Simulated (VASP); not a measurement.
Level of theory: PBEsol GGA, VASP's PBE PAW potentials (set 64) (plane waves; VASP).

VASP ran on this input.

### KPOINTS
```
kpoints
0
G
  10 10 7
0 0 0
```

POSCAR:
```
BaSi2
4.0416470
  0.9999999020   0.0000000000   0.0000000000
 -0.4999999510   0.8660252773   0.0000000000
  0.0000000000   0.0000000000   1.3017376430
Ba Si
1 2
Cartesian
  0.0000000000   0.0000000000   0.0000000000
  0.5000004510   0.2886748038   0.7334363426
 -0.0000005000   0.5773504736   0.5683013004
```

**INCAR**
```
LORBIT = 11
ENCUT = 400
GGA = PS
LMAXMIX = 4
ISMEAR = -5   # tetrahedra, Bloechl
LASPH = .True.   # aspherical one-centre terms
LEFG = .True.
PREC = Accurate
ISIF = 2   # forces and stress, cell fixed
NELM = 100   # most electronic steps
LCHARG = .True.
LREAL = .False.
LWAVE = .False.
NEDOS = 601
EDIFF = 1E-7   # SCF stop (eV)
SYSTEM = BaSi2
ALGO = Normal
```

POTCAR, in this order: Ba_sv Si (PBE.64 set). Program: vasp_std.

Output

OSZICAR:
```
       N       E                     dE             d eps       ncg     rms          rms(c)
DAV:   1     0.665265105900E+02    0.66527E+02   -0.66251E+03  2080   0.966E+02
DAV:   2    -0.110190808246E+02   -0.77546E+02   -0.74990E+02  2835   0.169E+02
DAV:   3    -0.149395422753E+02   -0.39205E+01   -0.38935E+01  2774   0.395E+01
DAV:   4    -0.150214893566E+02   -0.81947E-01   -0.82115E-01  2745   0.618E+00
DAV:   5    -0.150232967338E+02   -0.18074E-02   -0.18128E-02  3052   0.722E-01    0.632E+00
DAV:   6    -0.148990646572E+02    0.12423E+00   -0.10670E-01  2585   0.183E+00    0.370E+00
DAV:   7    -0.148557662456E+02    0.43298E-01   -0.14380E-01  2748   0.216E+00    0.291E-01
DAV:   8    -0.148535845839E+02    0.21817E-02   -0.13916E-02  2470   0.683E-01    0.134E-01
DAV:   9    -0.148538042299E+02   -0.21965E-03   -0.46837E-04  2635   0.136E-01    0.756E-02
DAV:  10    -0.148536973470E+02    0.10688E-03   -0.81211E-05  2555   0.559E-02    0.118E-02
DAV:  11    -0.148536728342E+02    0.24513E-04   -0.11941E-05  2733   0.163E-02    0.646E-03
DAV:  12    -0.148536791318E+02   -0.62976E-05   -0.10356E-06  2500   0.567E-03    0.278E-03
DAV:  13    -0.148536808392E+02   -0.17075E-05   -0.16219E-07  1718   0.201E-03    0.281E-04
DAV:  14    -0.148536816270E+02   -0.78777E-06   -0.22293E-08  1305   0.820E-04    0.128E-04
DAV:  15    -0.148536814564E+02    0.17064E-06   -0.32057E-09  1305   0.372E-04    0.856E-05
DAV:  16    -0.148536815007E+02   -0.44342E-07   -0.64839E-10  1265   0.156E-04
   1 F= -.14853682E+02 E0= -.14853682E+02  d E =0.000000E+00
```

### OUTCAR
```
------------------------ aborting loop because EDIFF is reached ----------------------------------------
  FORCE on cell =-STRESS in cart. coord.  units (eV):
  Direction    XX          YY          ZZ          XY          YZ          ZX
  --------------------------------------------------------------------------------------
  Total       -0.0249790     -0.0249790     -0.0237796      0.0000000      0.0000000     -0.0000000
  in kB       -0.5377200     -0.5377200     -0.5119015      0.0000000      0.0000000     -0.0000000
  external PRESSURE =      -0.5291138 kB  Pullay stress =       0.0000000 kB
  volume of cell :       74.43
      direct lattice vectors                 reciprocal lattice vectors
     4.041646604  0.000000000  0.000000000     0.247423909  0.142850267  0.000000000
    -2.020823302  3.500168464  0.000000000     0.000000000  0.285700534  0.000000000
     0.000000000  0.000000000  5.261164039     0.000000000  0.000000000  0.190072005
  FREE ENERGIE OF THE ION-ELECTRON SYSTEM (eV)
  ---------------------------------------------------
  free  energy   TOTEN  =       -14.8536815007 eV

  energy  without entropy=      -14.8536815007  energy(sigma->0) =      -14.85368150

 total charge

# of ion       s       p       d       tot
------------------------------------------
    1        2.018   5.557   0.454   8.029
    2        0.771   0.869   0.000   1.640
    3        0.771   0.869   0.000   1.640
--------------------------------------------------
tot          3.561   7.295   0.454  11.310

 Electric field gradients after diagonalization (V/A^2)
 (convention: |V_zz| > |V_xx| > |V_yy|)
----------------------------------------------------------------------
 ion       V_xx      V_yy      V_zz     asymmetry (V_yy - V_xx)/ V_zz
----------------------------------------------------------------------
   1      -1.676    -1.675     3.350       0.000
   2      10.702    10.702   -21.404       0.000
   3      10.702    10.702   -21.404       0.000
```
(Selected blocks of OUTCAR.)

For a metal the tetrahedron method with Blöchl corrections gives inexact stress and forces.

The structure comes from a computed database's BaSi2 entry (P-3m1); how it stands against other phases isn't given here. It was relaxed first.
